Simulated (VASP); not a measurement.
Computed with PBE GGA, VASP's PBE PAW potentials (set 64) (plane waves; VASP).

VASP input:

### POSCAR
```
ZrSe2
1
    1.9052554822    -3.2999995314     0.0000000000
    1.9052554822     3.2999995314    -0.0000000000
    0.0000000000    -0.0000000000     6.8962711347
Zr Se
1 2
Direct
  0.0000000000   1.0000000000   0.0000000000
  0.3333330000   0.6666670000   0.2286665964
  0.6666670000   0.3333330000   0.7713334036
```

INCAR:
```
SYSTEM=ZrSe2
PREC=Accurate; ENCUT=520; LREAL=.FALSE.
LASPH=.TRUE.; ICHARG=11
EDIFF=1E-6; NELM=100; ALGO=Normal
LMAXMIX=4
ISMEAR=0; SIGMA=0.05
GGA=PE
LWAVE=.FALSE.; LCHARG=.FALSE.
```

KPOINTS:
```
k-points along high-symmetry lines
10
Line-mode
Reciprocal
  0.000000   0.000000   0.000000 ! GAMMA
  0.500000  -0.000000   0.000000 ! M

  0.500000  -0.000000   0.000000 ! M
  0.333333   0.333333   0.000000 ! K

  0.333333   0.333333   0.000000 ! K
  0.000000   0.000000   0.000000 ! GAMMA

  0.000000   0.000000   0.000000 ! GAMMA
  0.000000   0.000000   0.500000 ! A

  0.000000   0.000000   0.500000 ! A
  0.500000  -0.000000   0.500000 ! L

  0.500000  -0.000000   0.500000 ! L
  0.333333   0.333333   0.500000 ! H

  0.333333   0.333333   0.500000 ! H
  0.000000   0.000000   0.500000 ! A

  0.500000  -0.000000   0.500000 ! L
  0.500000  -0.000000   0.000000 ! M

  0.333333   0.333333   0.500000 ! H
  0.333333   0.333333   0.000000 ! K
```

POTCAR, in this order: Zr_sv Se (PBE.64 set). Program: vasp_std. Read from the step before: CHGCAR.

What VASP printed:

OSZICAR:
```
       N       E                     dE             d eps       ncg     rms          rms(c)
DAV:   1     0.175647335217E+03    0.17565E+03   -0.11664E+04  2896   0.134E+03
DAV:   2    -0.859788434007E+01   -0.18425E+03   -0.18258E+03  3960   0.303E+02
DAV:   3    -0.186863698190E+02   -0.10088E+02   -0.99692E+01  5152   0.640E+01
DAV:   4    -0.189263092701E+02   -0.23994E+00   -0.23988E+00  3768   0.880E+00
DAV:   5    -0.189326005396E+02   -0.62913E-02   -0.62909E-02  4528   0.108E+00
DAV:   6    -0.189326583240E+02   -0.57784E-04   -0.57783E-04  3696   0.134E-01
DAV:   7    -0.189326602192E+02   -0.18953E-05   -0.18952E-05  4632   0.156E-02
DAV:   8    -0.189326602404E+02   -0.21190E-07   -0.21073E-07  3048   0.236E-03
   1 F= -.18932660E+02 E0= -.18932660E+02  d E =-.186871E-10
```

OUTCAR:
```
 val. band max:        3.1204948368   @ k =   0.0000   0.0000   0.0000

 cond. band min:       3.5596437984   @ k =   0.5000   0.0000   0.5000



 k-point     1 :       0.0000    0.0000    0.0000
  band No.  band energies     occupation
      1     -46.3767      2.00000
      2     -24.4092      2.00000
      3     -24.3023      2.00000
      4     -24.3023      2.00000
      5      -9.8060      2.00000
      6      -8.8378      2.00000
      7      -1.1221      2.00000
      8       0.6068      2.00000
      9       0.6068      2.00000
     10       2.6370      2.00000
     11       3.1205      2.00000
     12       3.1205      2.00000
     13       4.2277      0.00000
     14       4.2277      0.00000
     15       4.6883      0.00000
     16       7.5302      0.00000

 k-point     2 :       0.0556    0.0000    0.0000
  band No.  band energies     occupation
      1     -46.3763      2.00000
      2     -24.4080      2.00000
      3     -24.3075      2.00000
      4     -24.3034      2.00000
      5      -9.7793      2.00000
      6      -8.8380      2.00000
      7      -1.0822      2.00000
      8       0.5385      2.00000
      9       0.6225      2.00000
     10       2.6854      2.00000
     11       2.8299      2.00000
     12       2.9922      2.00000
     13       4.2878      0.00000
     14       4.3649      0.00000
     15       4.7465      0.00000
     16       7.3238      0.00000

 k-point     3 :       0.1111    0.0000    0.0000
  band No.  band energies     occupation
      1     -46.3754      2.00000
      2     -24.4045      2.00000
      3     -24.3226      2.00000
      4     -24.3067      2.00000
      5      -9.7014      2.00000
      6      -8.8384      2.00000
      7      -0.9654      2.00000
      8       0.3737      2.00000
      9       0.6654      2.00000
     10       2.2169      2.00000
     11       2.7284      2.00000
     12       2.7708      2.00000
     13       4.2870      0.00000
     14       4.6513      0.00000
...
```

The density is held fixed in this step, so its total energy and stress have no physical meaning. Without a dispersion term in the relaxation, distances and binding between the weakly bound layers, chains or molecules are unreliable, and so is what depends on them.

The compound is ZrSe2 in the 1T layered structure. It was relaxed first, which changed the volume by +15 %.
